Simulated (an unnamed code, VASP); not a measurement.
# CdH2Se2: VASP beside the unnamed code, part 2 of 4

Aim: how closely do two programs agree when they are given the same cell, functional and k mesh? The cell is generated by rule, not measured, and may not be a known phase. The cell is taken from a series of runs on this material, whose earlier steps may have relaxed, scaled, displaced or heated it; both programs get it as it stands.

VASP 6.6.1 and the unnamed code.

So far: The starting structure; VASP: zone-centre phonons, PBEsol.

### 2. VASP: zone-centre phonons, PBEsol (continued)

Level of this step: PBEsol; plane waves and PAW (Cd, H, Se); invented cell (VASP).

From OUTCAR (step 2):

```text
ion  position               nearest neighbor table
   1  0.000  0.000  0.000-   4 2.81   5 2.81   5 2.81   4 2.81   4 2.81   5 2.81
   2  0.667  0.333  0.530-   4 1.49
   3  0.333  0.667  0.470-   5 1.49
   4  0.667  0.333  0.782-   2 1.49   1 2.81   1 2.81   1 2.81
   5  0.333  0.667  0.218-   3 1.49   1 2.81   1 2.81   1 2.81

  LATTYP: Found a hexagonal cell.
 ALAT       =     4.3232027255
 C/A-ratio  =     1.3647233065

 Subroutine GETGRP returns: Found 12 space group operations
 (whereof 12 operations were pure point group operations)

The static configuration has the point symmetry D_3d.

 Found     24 irreducible k-points:

   k-points           NKPTS =     24   k-points in BZ     NKDIM =     24   number of bands    NBANDS=     19

   dimension x,y,z NGX =    32 NGY =   32 NGZ =   48
   dimension x,y,z NGXF=    64 NGYF=   64 NGZF=   96

   ENCUT  =  500.0 eV  36.75 Ry    6.06 a.u.   7.88  7.88 10.76*2*pi/ulx,y,z

   NELECT =      26.0000    total number of electrons

 k-points in reciprocal lattice and weights: Automatic mesh
   0.00000000  0.00000000  0.00000000       0.007
   0.16666667  0.00000000  0.00000000       0.042
   0.33333333  0.00000000  0.00000000       0.042
   0.50000000  0.00000000  0.00000000       0.021
   0.16666667  0.16666667  0.00000000       0.042
   0.33333333  0.16666667  0.00000000       0.083
   0.33333333  0.33333333  0.00000000       0.014
   0.00000000  0.00000000  0.25000000       0.014
   0.16666667  0.00000000  0.25000000       0.042
[...]
0.33333333  0.16666667  0.50000000       0.083
   0.33333333  0.33333333  0.50000000       0.014

 average (electrostatic) potential at core
       1 -39.9073       2 -36.2182       3 -36.2182       4 -56.5542       5 -56.5542

  Total        0.0996581      0.0996581      0.2112271      0.0000000     -0.0000000      0.0000000
  in kB        1.6719807      1.6719807      3.5437916      0.0000000     -0.0000000      0.0000000
  external PRESSURE =       2.2959177 kB  Pullay stress =       0.0000000 kB

  energy-cutoff  :      500.00
  volume of cell :       95.50
      direct lattice vectors                 reciprocal lattice vectors
     4.323202725  0.000003037  0.000000000     0.231309901  0.133547050  0.000000000
    -2.161603993  3.744001868  0.000000000    -0.000000188  0.267093776  0.000000000
     0.000000000  0.000000000  5.899975518     0.000000000  0.000000000  0.169492229

 POSITION                                       TOTAL-FORCE (eV/Angst)
 -----------------------------------------------------------------------------------
      0.00000      0.00000      0.00000         0.000000     -0.000000      0.000000
[...]
2    -0.00000    -1.44504     0.00000
    3     0.00000     0.00000    -0.98142
 ion    5
    1    -1.44504    -0.00000     0.00000
    2    -0.00000    -1.44504     0.00000
    3    -0.00000     0.00000    -0.98142

 Eigenvectors and eigenvalues of the dynamical matrix
 ----------------------------------------------------

   1 f  =   68.155028 THz   428.230673 2PiTHz 2273.407039 cm-1   281.866422 meV
             X         Y         Z           dx          dy          dz
      0.000000  0.000000  0.000000     0.000000    0.000000   -0.000000
      2.161600  1.248003  3.127411     0.000000   -0.000000   -0.702736
     -0.000002  2.496002  2.772564     0.000000    0.000000    0.702736
      2.161600  1.248003  4.615588     0.000000   -0.000000    0.078502
     -0.000002  2.496002  1.284388    -0.000000   -0.000000   -0.078502

   2 f  =   68.080950 THz   427.765223 2PiTHz 2270.936037 cm-1   281.560057 meV
             X         Y         Z           dx          dy          dz
      0.000000  0.000000  0.000000     0.000000   -0.000000    0.002514
      2.161600  1.248003  3.127411     0.000000    0.000000   -0.702830
     -0.000002  2.496002  2.772564     0.000000   -0.000000   -0.702830
      2.161600  1.248003  4.615588     0.000000   -0.000000    0.077636
     -0.000002  2.496002  1.284388    -0.000000    0.000000    0.077636

   3 f  =   12.532466 THz    78.743807 2PiTHz  418.038072 cm-1    51.830092 meV
             X         Y         Z           dx          dy          dz
      0.000000  0.000000  0.000000    -0.000000   -0.000000    0.000000
      2.161600  1.248003  3.127411     0.599495    0.363187   -0.000000
     -0.000002  2.496002  2.772564    -0.599495   -0.363187    0.000000
      2.161600  1.248003  4.615588    -0.079782   -0.048333   -0.000000
     -0.000002  2.496002  1.284388     0.079782    0.048333   -0.000000

   4 f  =   12.532466 THz    78.743807 2PiTHz  418.038072 cm-1    51.830092 meV
             X         Y         Z           dx          dy          dz
      0.000000  0.000000  0.000000     0.000000    0.000000   -0.000000
      2.161600  1.248003  3.127411    -0.363187    0.599495    0.000000
     -0.000002  2.496002  2.772564     0.363187   -0.599495    0.000000
      2.161600  1.248003  4.615588     0.048333   -0.079782    0.000000
     -0.000002  2.496002  1.284388    -0.048333    0.079782   -0.000000

   5 f  =    5.959690 THz    37.445838 2PiTHz  198.793865 cm-1    24.647287 meV
             X         Y         Z           dx          dy          dz
      0.000000  0.000000  0.000000    -0.416501   -0.252322    0.000000
      2.161600  1.248003  3.127411    -0.435344   -0.263737   -0.000000
     -0.000002  2.496002  2.772564    -0.435344   -0.263737   -0.000000
      2.161600  1.248003  4.615588     0.299168    0.181239   -0.000000
     -0.000002  2.496002  1.284388     0.299168    0.181239   -0.000000

   6 f  =    5.959690 THz    37.445838 2PiTHz  198.793865 cm-1    24.647287 meV
             X         Y         Z           dx          dy          dz
      0.000000  0.000000  0.000000     0.252322   -0.416501   -0.000000
      2.161600  1.248003  3.127411     0.263737   -0.435344    0.000000
     -0.000002  2.496002  2.772564     0.263737   -0.435344   -0.000000
      2.161600  1.248003  4.615588    -0.181239    0.299168    0.000000
     -0.000002  2.496002  1.284388    -0.181239    0.299168   -0.000000

   7 f  =    4.349561 THz    27.329095 2PiTHz  145.085723 cm-1    17.988329 meV
             X         Y         Z           dx          dy          dz
      0.000000  0.000000  0.000000    -0.000000    0.000000    0.000000
      2.161600  1.248003  3.127411    -0.000000    0.000000    0.078502
     -0.000002  2.496002  2.772564    -0.000000    0.000000   -0.078502
      2.161600  1.248003  4.615588     0.000000   -0.000000    0.702736
     -0.000002  2.496002  1.284388    -0.000000    0.000000   -0.702736

   8 f  =    3.487984 THz    21.915650 2PiTHz  116.346622 cm-1    14.425136 meV
             X         Y         Z           dx          dy          dz
      0.000000  0.000000  0.000000    -0.000000   -0.000000   -0.769849
      2.161600  1.248003  3.127411    -0.000000   -0.000000    0.048189
     -0.000002  2.496002  2.772564    -0.000000   -0.000000    0.048189
      2.161600  1.248003  4.615588     0.000000    0.000000    0.448714
     -0.000002  2.496002  1.284388    -0.000000   -0.000000    0.448714

   9 f  =    2.726872 THz    17.133442 2PiTHz   90.958656 cm-1    11.277431 meV
             X         Y         Z           dx          dy          dz
      0.000000  0.000000  0.000000     0.000000    0.000000   -0.000000
      2.161600  1.248003  3.127411    -0.079798   -0.048306    0.000000
     -0.000002  2.496002  2.772564     0.079798    0.048306    0.000000
      2.161600  1.248003  4.615588    -0.599619   -0.362981    0.000000
     -0.000002  2.496002  1.284388     0.599619    0.362981    0.000000

  10 f  =    2.726872 THz    17.133442 2PiTHz   90.958656 cm-1    11.277431 meV
             X         Y         Z           dx          dy          dz
      0.000000  0.000000  0.000000    -0.000000    0.000000    0.000000
      2.161600  1.248003  3.127411     0.048306   -0.079798   -0.000000
     -0.000002  2.496002  2.772564    -0.048306    0.079798   -0.000000
      2.161600  1.248003  4.615588     0.362981   -0.599619   -0.000000
     -0.000002  2.496002  1.284388    -0.362981    0.599619   -0.000000

  11 f  =    0.202473 THz     1.272173 2PiTHz    6.753759 cm-1     0.837359 meV
             X         Y         Z           dx          dy          dz
      0.000000  0.000000  0.000000    -0.674101   -0.392381   -0.000000
      2.161600  1.248003  3.127411     0.063274    0.036830   -0.000000
     -0.000002  2.496002  2.772564     0.063274    0.036830   -0.000000
      2.161600  1.248003  4.615588    -0.377166   -0.219541   -0.000000
     -0.000002  2.496002  1.284388    -0.377166   -0.219541   -0.000000

  12 f  =    0.202473 THz     1.272173 2PiTHz    6.753759 cm-1     0.837359 meV
             X         Y         Z           dx          dy          dz
      0.000000  0.000000  0.000000     0.392381   -0.674101    0.000000
      2.161600  1.248003  3.127411    -0.036830    0.063274    0.000000
     -0.000002  2.496002  2.772564    -0.036830    0.063274    0.000000
      2.161600  1.248003  4.615588     0.219541   -0.377166    0.000000
     -0.000002  2.496002  1.284388     0.219541   -0.377166    0.000000

  13 f/i=    0.019553 THz     0.122853 2PiTHz    0.652208 cm-1     0.080863 meV
             X         Y         Z           dx          dy          dz
      0.000000  0.000000  0.000000     0.000000   -0.000000   -0.638221
      2.161600  1.248003  3.127411    -0.000000    0.000000   -0.060896
     -0.000002  2.496002  2.772564    -0.000000    0.000000   -0.060896
      2.161600  1.248003  4.615588     0.000000   -0.000000   -0.540951
     -0.000002  2.496002  1.284388     0.000000   -0.000000   -0.540951

  14 f/i=    0.717153 THz     4.506002 2PiTHz   23.921634 cm-1     2.965903 meV
             X         Y         Z           dx          dy          dz
      0.000000  0.000000  0.000000    -0.204199    0.335841   -0.000000
      2.161600  1.248003  3.127411     0.252149   -0.414704   -0.000000
     -0.000002  2.496002  2.772564     0.252149   -0.414704   -0.000000
      2.161600  1.248003  4.615588     0.224781   -0.369692   -0.000000
     -0.000002  2.496002  1.284388     0.224781   -0.369692   -0.000000

  15 f/i=    0.717153 THz     4.506002 2PiTHz   23.921634 cm-1     2.965903 meV
             X         Y         Z           dx          dy          dz
      0.000000  0.000000  0.000000     0.335841    0.204199    0.000000
      2.161600  1.248003  3.127411    -0.414704   -0.252149    0.000000
     -0.000002  2.496002  2.772564    -0.414704   -0.252149    0.000000
      2.161600  1.248003  4.615588    -0.369692   -0.224781    0.000000
     -0.000002  2.496002  1.284388    -0.369692   -0.224781    0.000000

 MACROSCOPIC STATIC DIELECTRIC TENSOR IONIC CONTRIBUTION
 ------------------------------------------------------
          44.709278     0.000000     0.000000
           0.000000    44.709278     0.000000
           0.000000     0.000000     1.755764
 ------------------------------------------------------

 ELASTIC MODULI CONTR FROM IONIC RELAXATION (kBar)
 Direction    XX          YY          ZZ          XY          YZ          ZX
 --------------------------------------------------------------------------------
 XX        -253.4047     19.3061   -172.2644     -0.0000    -10.9355      0.0000
 YY          19.3061   -253.4047   -172.2644     -0.0000     10.9355     -0.0000
 ZZ        -172.2644   -172.2644  -1674.9487     -0.0000      0.0000      0.0000
 XY          -0.0000     -0.0000     -0.0000   -136.3554     -0.0000     -7.5652
 YZ         -10.9355     10.9355      0.0000     -0.0000    -50.8746     -0.0000
 ZX           0.0000     -0.0000      0.0000     -7.5652     -0.0000    -74.6608
 --------------------------------------------------------------------------------

 PIEZOELECTRIC TENSOR IONIC CONTR  for field in x, y, z        (C/m^2)
          XX          YY          ZZ          XY          YZ          ZX
  --------------------------------------------------------------------------------
  x     0.00000     0.00000     0.00000     0.00000     0.00000    -0.00000
  y     0.00000    -0.00000     0.00000    -0.00000     0.00000     0.00000
  z    -0.00000    -0.00000    -0.00000     0.00000    -0.00000    -0.00000
```

(Part 2 of 4 ends here.)

[Lines on the potential files, build, host, timing and source positions are cut from VASP's logs without a mark.]

[Logs are printed without paths, hosts, clocks, repeated set-up lines and the standing remarks that a program may print on its own settings, such as how far it seeks lower states.]

[Hosts, paths, dates, database ids (printed as entryN), source tags and the programs' standing remarks are cut or masked in the printed files.]

[VASP runs that did not converge can be left out without a line of their own.]
